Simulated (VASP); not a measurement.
Level of theory: PBE GGA, VASP's PBE PAW potentials (set 64) (plane waves; VASP).

VASP input:

File POSCAR:
```
K
4.5871010
 -0.5914136183   0.5818452657   0.5582885574
  0.5914136183  -0.5818452657   0.5582885574
  0.5914136183   0.5818452657  -0.5582885574
K
1
Cartesian
  0.0000000000   0.0000000000   0.0000000000
```

**INCAR**
```
# general
SYSTEM=K
PREC  =Accurate
ENCUT =400   # plane-wave cut-off (eV)
LREAL =.FALSE.
LASPH =.TRUE.   # aspherical one-centre terms

# electronic loop
EDIFF =1E-6
NELM  =100   # most electronic steps
ALGO  =All   # all-band CG

# smearing
ISMEAR=1   # Methfessel-Paxton
SIGMA =0.1

# functional
GGA   =PE

# ions
ISIF  =2   # forces and stress, cell fixed

# output
LWAVE =.FALSE.
LCHARG=.FALSE.
```

### KPOINTS
```
kpoints
0
Gamma
9 9 9
```

POTCAR, in this order: K_sv (PBE.64 set). Program: vasp_std.

What VASP printed:

### OSZICAR
```
       N       E                     dE             d eps       ncg     rms           ort
DAV:   1     0.374759296498E+02    0.37476E+02   -0.35625E+03  1000   0.773E+02
DAV:   2     0.950103640037E-02   -0.37466E+02   -0.37255E+02  1000   0.193E+02
DAV:   3    -0.103035589234E+01   -0.10399E+01   -0.10336E+01  1000   0.290E+01
DAV:   4    -0.104937116503E+01   -0.19015E-01   -0.18999E-01  1000   0.318E+00
DAV:   5    -0.104955990376E+01   -0.18874E-03   -0.18874E-03  1000   0.223E-01
SDA:   6    -0.104890832087E+01    0.65158E-03   -0.18874E-03  1000   0.589E-02   0.000E+00
CGA:   7    -0.104979925203E+01   -0.89093E-03   -0.88796E-03  1000   0.549E-03  -0.658E-04
CGA:   8    -0.104995636591E+01   -0.15711E-03   -0.15694E-03  1000   0.270E-03   0.187E-05
CGA:   9    -0.105001783527E+01   -0.61469E-04   -0.61444E-04  1000   0.738E-04   0.111E-05
CGA:  10    -0.105004255918E+01   -0.24724E-04   -0.25245E-04  1000   0.379E-04  -0.389E-05
CGA:  11    -0.105005278508E+01   -0.10226E-04   -0.10468E-04  1000   0.972E-05  -0.340E-05
CGA:  12    -0.105005525726E+01   -0.24722E-05   -0.25796E-05  1000   0.314E-05  -0.167E-05
SDA:  13    -0.105005634598E+01   -0.10887E-05   -0.13938E-05  1000   0.303E-05  -0.101E-05
CGA:  14    -0.105005695954E+01   -0.61356E-06   -0.62800E-06  1000   0.462E-06   0.257E-06
   1 F= -.10500570E+01 E0= -.10501159E+01  d E =0.176839E-03
```

### OUTCAR
```
------------------------ aborting loop because EDIFF is reached ----------------------------------------
  FORCE on cell =-STRESS in cart. coord.  units (eV):
  Direction    XX          YY          ZZ          XY          YZ          ZX
  --------------------------------------------------------------------------------------
  Total       -0.0298726     -0.0073002     -0.0110848      0.0000000      0.0000000      0.0000000
  in kB       -0.6452854     -0.1576925     -0.2394461      0.0000000      0.0000000      0.0000000
  external PRESSURE =      -0.3474747 kB  Pullay stress =       0.0000000 kB
  volume of cell :       74.17
      direct lattice vectors                 reciprocal lattice vectors
    -2.712874000  2.668983000  2.560926000     0.000000000  0.187337274  0.195241877
     2.712874000 -2.668983000  2.560926000     0.184306385  0.000000000  0.195241877
     2.712874000  2.668983000 -2.560926000     0.184306385  0.187337274  0.000000000
 POSITION                                       TOTAL-FORCE (eV/Angst)
 -----------------------------------------------------------------------------------
      0.00000      0.00000      0.00000         0.000000      0.000000      0.000000
 -----------------------------------------------------------------------------------
    total drift:                               -0.000000     -0.000000      0.000000
  FREE ENERGIE OF THE ION-ELECTRON SYSTEM (eV)
  ---------------------------------------------------
  free  energy   TOTEN  =        -1.0500569595 eV

  energy  without entropy=       -1.0502337983  energy(sigma->0) =       -1.05011591
```
(Selected blocks of OUTCAR.)

The crystal is bcc K with its cell strained to body-centred orthorhombic (Immm). The cell was not relaxed at this level. The run is one of a series of settings (ALGO = All against the base run), some of them coarse on purpose.
